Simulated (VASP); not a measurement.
Method: PBEsol GGA, VASP's PBE PAW potentials (set 64) (plane waves; VASP).

A VASP calculation is set up with these files.

**KPOINTS**
```
Automatic mesh
0
Gamma
12 12 12
0 0 0
```

**POSCAR**
```
F
1
    0.0000000000     1.7156570000     1.7156570000
    1.7156570000     0.0000000000     1.7156570000
    1.7156570000     1.7156570000     0.0000000000
F
1
Direct
  0.0000000000   0.0000000000   0.0000000000
```

### INCAR
```
SYSTEM = F
PREC = Accurate
ENCUT = 520
EDIFF = 1E-6
NELM = 100
ALGO = Normal
LREAL = .FALSE.
LASPH = .TRUE.
ISMEAR = 0
SIGMA = 0.05
GGA = PS
LWAVE = .FALSE.
LCHARG = .FALSE.
IBRION = 2
ISIF = 3
NSW = 60
EDIFFG = -0.01
```

POTCAR, in this order: F (PBE.64 set). Program: vasp_std.

Output of the run:

**OSZICAR**
```
       N       E                     dE             d eps       ncg     rms          rms(c)
DAV:   1     0.939189206800E+01    0.93919E+01   -0.39184E+03  1134   0.881E+02
DAV:   2    -0.876508011311E+00   -0.10268E+02   -0.10092E+02  1127   0.115E+02
DAV:   3    -0.913636640292E+00   -0.37129E-01   -0.36916E-01  1169   0.797E+00
DAV:   4    -0.913666132958E+00   -0.29493E-04   -0.29493E-04  1211   0.235E-01
DAV:   5    -0.913666177004E+00   -0.44045E-07   -0.44073E-07  1232   0.777E-03    0.526E-01
DAV:   6    -0.908172033349E+00    0.54941E-02   -0.18884E-02  1015   0.139E+00    0.129E-01
DAV:   7    -0.907990938900E+00    0.18109E-03   -0.15533E-03  1064   0.411E-01    0.479E-02
DAV:   8    -0.908030355361E+00   -0.39416E-04   -0.22664E-05  1029   0.758E-02    0.249E-03
DAV:   9    -0.908030235166E+00    0.12019E-06   -0.57729E-08   819   0.329E-03
   1 F= -.90803024E+00 E0= -.90613172E+00  d E =-.908030E+00
       N       E                     dE             d eps       ncg     rms          rms(c)
DAV:   1    -0.112916737463E+01   -0.22114E+00   -0.49910E+00  1008   0.274E+01    0.356E+00
DAV:   2    -0.939039057214E+00    0.19013E+00   -0.60378E-01  1008   0.800E+00    0.987E-01
DAV:   3    -0.925783101493E+00    0.13256E-01   -0.53395E-02  1008   0.241E+00    0.185E-01
DAV:   4    -0.924798111175E+00    0.98499E-03   -0.95168E-04  1022   0.414E-01    0.122E-02
DAV:   5    -0.924806099932E+00   -0.79888E-05   -0.97225E-06  1036   0.463E-02    0.596E-03
DAV:   6    -0.924810232134E+00   -0.41322E-05   -0.16342E-06  1022   0.168E-02    0.385E-04
DAV:   7    -0.924810339310E+00   -0.10718E-06   -0.11554E-08   511   0.126E-03
   2 F= -.92481034E+00 E0= -.92302314E+00  d E =-.167801E-01
       N       E                     dE             d eps       ncg     rms          rms(c)
DAV:   1    -0.104855821974E+01   -0.12375E+00   -0.29375E+00  1008   0.211E+01    0.272E+00
DAV:   2    -0.938129205508E+00    0.11043E+00   -0.34124E-01  1008   0.607E+00    0.769E-01
DAV:   3    -0.929992193802E+00    0.81370E-02   -0.32914E-02  1008   0.190E+00    0.138E-01
DAV:   4    -0.929420070047E+00    0.57212E-03   -0.56680E-04  1008   0.325E-01    0.903E-03
DAV:   5    -0.929424947468E+00   -0.48774E-05   -0.47382E-06  1050   0.325E-02    0.459E-03
DAV:   6    -0.929427553534E+00   -0.26061E-05   -0.95116E-07   518   0.131E-02    0.289E-04
DAV:   7    -0.929427622585E+00   -0.69051E-07   -0.34887E-08   525   0.235E-03
   3 F= -.92942762E+00 E0= -.92771708E+00  d E =-.213974E-01
       N       E                     dE             d eps       ncg     rms          rms(c)
DAV:   1    -0.930440237225E+00   -0.10127E-02   -0.24341E-02  1008   0.191E+00    0.247E-01
DAV:   2    -0.929531760516E+00    0.90848E-03   -0.27610E-03  1008   0.548E-01    0.701E-02
DAV:   3    -0.929461743627E+00    0.70017E-04   -0.28260E-04  1008   0.176E-01    0.118E-02
DAV:   4    -0.929456931667E+00    0.48120E-05   -0.49028E-06  1022   0.306E-02    0.787E-04
DAV:   5    -0.929457032046E+00   -0.10038E-06   -0.28019E-08   511   0.232E-03
   4 F= -.92945703E+00 E0= -.92775319E+00  d E =-.214268E-01
```

### OUTCAR
```
------------------------ aborting loop because EDIFF is reached ----------------------------------------
  FORCE on cell =-STRESS in cart. coord.  units (eV):
  Direction    XX          YY          ZZ          XY          YZ          ZX
  --------------------------------------------------------------------------------------
  Total        0.0011506      0.0011506      0.0011506     -0.0000000     -0.0000000      0.0000000
  in kB        0.2028399      0.2028399      0.2028399     -0.0000000     -0.0000000      0.0000000
  external PRESSURE =       0.2028399 kB  Pullay stress =       0.0000000 kB
  volume of cell :        9.09
      direct lattice vectors                 reciprocal lattice vectors
    -0.000000000  1.656351805  1.656351805    -0.301868237  0.301868237  0.301868237
     1.656351805 -0.000000000  1.656351805     0.301868237 -0.301868237  0.301868237
     1.656351805  1.656351805 -0.000000000     0.301868237  0.301868237 -0.301868237
 POSITION                                       TOTAL-FORCE (eV/Angst)
 -----------------------------------------------------------------------------------
      1.65635     -0.00000      1.65635        -0.000000      0.000000      0.000000
 -----------------------------------------------------------------------------------
    total drift:                                0.000000     -0.000000      0.000000
  FREE ENERGIE OF THE ION-ELECTRON SYSTEM (eV)
  ---------------------------------------------------
  free  energy   TOTEN  =        -0.9294570320 eV

  energy  without entropy=       -0.9260493412  energy(sigma->0) =       -0.92775319

 reached required accuracy - stopping structural energy minimisation
```
(Selected blocks of OUTCAR.)

CONTCAR:
```
F
   1.00000000000000
    -0.0000000000000000    1.6563518049958708    1.6563518049958708
     1.6563518049958708   -0.0000000000000000    1.6563518049958708
     1.6563518049958708    1.6563518049958708   -0.0000000000000000
  F
     1
Direct
     0.0000000000000000    1.0000000000000000    0.0000000000000000
```

Energy and stress use the plane-wave basis of the starting cell.

The structure was generated: F was put into the fcc type (Fm-3m), which need not be its known phase. This run relaxes it without spin polarisation, so a magnetic state, which could lie lower, isn't tried. Symmetry was kept, so distortions that lower it aren't found.
